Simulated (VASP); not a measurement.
```yaml
crystal:
  lattice:
    - [3.55149, 0.00000, 0.00000]
    - [0.00000, 3.51222, 0.00000]
    - [0.00000, 0.00000, 3.61517]
  atoms:
    - { symbol: Fe, position: [0.00000, 0.00000, 0.00000], spin: 3.0 }
    - { symbol: Ni, position: [0.00000, 0.50000, 0.50000], spin: 0.7 }
    - { symbol: Ni, position: [0.50000, 0.00000, 0.50000], spin: 0.7 }
    - { symbol: Ni, position: [0.51641, 0.50000, 0.00000], spin: 0.7 }
```

The base run (VASP): PBE GGA, plane waves, VASP's PBE PAW potentials (set 64). Settings: 400 eV cut-off, 8×8×8 Γ-centred mesh, first-order Methfessel-Paxton smearing of 0.10 eV, potentials Fe Ni.

The base run took about 70 core-seconds. Times come from single runs on busy shared machines, so they are rough: good to a factor of about 2.

The base run's pressure lies -0.53 GPa from that at 700 eV (Pulay error).

```tsv
setting	cost over the base run	electronic steps	pressure (GPa)
base run	reference	18	-2.53
LDAU = .TRUE., LDAUJ = 0 0, LDAUL = 2 2, LDAUTYPE = 2, LDAUU = 2.0 2.0	within a factor of 2	19	-3.93
LDAU = .TRUE., LDAUJ = 0 0, LDAUL = 2 2, LDAUTYPE = 2, LDAUU = 1.0 1.0	within a factor of 2	19	-3.15
LDAU = .TRUE., LDAUJ = 0 0, LDAUL = 2 2, LDAUTYPE = 2, LDAUU = 3.0 3.0	within a factor of 2	29	-4.23
LDAU = .TRUE., LDAUJ = 0 0, LDAUL = 2 2, LDAUTYPE = 2, LDAUU = 8.0 8.0	about 3 times	58	-2.16
LDAU = .TRUE., LDAUJ = 0 0, LDAUL = 2 2, LDAUTYPE = 2, LDAUU = 5.0 5.0	about 3 times	54	-3.52
LDAU = .TRUE., LDAUJ = 0 0, LDAUL = 2 2, LDAUTYPE = 2, LDAUU = 5.0 5.0, LMAXMIX = 2	about 4 times	73	1.03
LDAU = .TRUE., LDAUJ = 0 0, LDAUL = 2 2, LDAUTYPE = 2, LDAUU = 4.0 4.0	about 5 times	84	-4.36
```

The two runs at U = 5 eV differ only in LMAXMIX (4 in all other rows), which steers the charge mixing and not the functional. Their pressures of -3.52 and 1.03 GPa therefore point to different self-consistent states, and at least one of them is not the ground state. No search for the lowest state was made at the other values of U either, so the trend at large U is not safe. A U on the d shells of a metallic alloy like this one is a test of the setting, not a recommended treatment.

Left out are runs that failed, have no time on record or changed the cell.

The compound is Ni3Fe in the L1_2 structure. The cell was not relaxed at this level, it is distorted from the ideal structure.
